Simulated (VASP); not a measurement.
Given:

```yaml
crystal:
  lattice:
    - [1.56124, -2.70415, 0.00000]
    - [1.56124, 2.70415, 0.00000]
    - [0.00000, 0.00000, 4.93726]
  atoms:
    - { symbol: Hf, position: [0.33333, 0.66667, 0.25000] }
    - { symbol: Hf, position: [0.66667, 0.33333, 0.75000] }
```

The numbers are results of LDA (Ceperley-Alder, Perdew-Zunger), VASP's LDA PAW potentials (set 64) (plane waves; VASP), not measurements. Numerical set-up: 480 eV cut-off, 18×18×10 Γ-centred mesh, first-order Methfessel-Paxton smearing of 0.10 eV, potentials Hf_pv.

Each row applies one change to this cell, which was relaxed at other settings and keeps the small stress of the first row; at a fixed cut-off the stress holds a Pulay part, so it need not integrate to ΔE exactly. Stress is in GPa, positive when the cell is compressed.

| change | ΔE (meV/atom) | σxx | σyy | σzz | largest shear component, with its sign (GPa) | largest force (eV/Å) |
|---|---|---|---|---|---|---|
| none | 0.0 | -0.13 | -0.13 | 0.24 | 0.00 | 0.000 |
| isotropic strain of +0.5 % | 1.6 | -1.87 | -1.87 | -1.61 | 0.00 | 0.000 |
| isotropic strain of -0.5 % | 1.9 | 1.71 | 1.71 | 2.20 | 0.00 | 0.000 |
| isotropic strain of +1.0 % | 6.7 | -3.52 | -3.52 | -3.35 | 0.00 | 0.000 |
| isotropic strain of -1.0 % | 7.6 | 3.65 | 3.65 | 4.26 | 0.00 | 0.000 |
| isotropic strain of +1.5 % | 15.1 | -5.08 | -5.08 | -5.01 | 0.00 | 0.000 |
| isotropic strain of -1.5 % | 17.0 | 5.69 | 5.69 | 6.42 | 0.00 | 0.000 |
| isotropic strain of +2.0 % | 26.8 | -6.54 | -6.54 | -6.58 | 0.00 | 0.000 |
| isotropic strain of -2.0 % | 30.4 | 7.84 | 7.84 | 8.70 | 0.00 | 0.000 |
| isotropic strain of +2.5 % | 41.5 | -7.91 | -7.91 | -8.06 | 0.00 | 0.000 |
| isotropic strain of -2.5 % | 47.8 | 10.09 | 10.09 | 11.11 | 0.00 | 0.000 |
| isotropic strain of +3.0 % | 59.2 | -9.20 | -9.20 | -9.46 | 0.00 | 0.000 |
| isotropic strain of -3.0 % | 69.4 | 12.46 | 12.46 | 13.66 | 0.00 | 0.000 |

Failed runs are left out, and for metals the shear rows, which the mesh's noise covers.

The compound is Hf in the hcp structure.
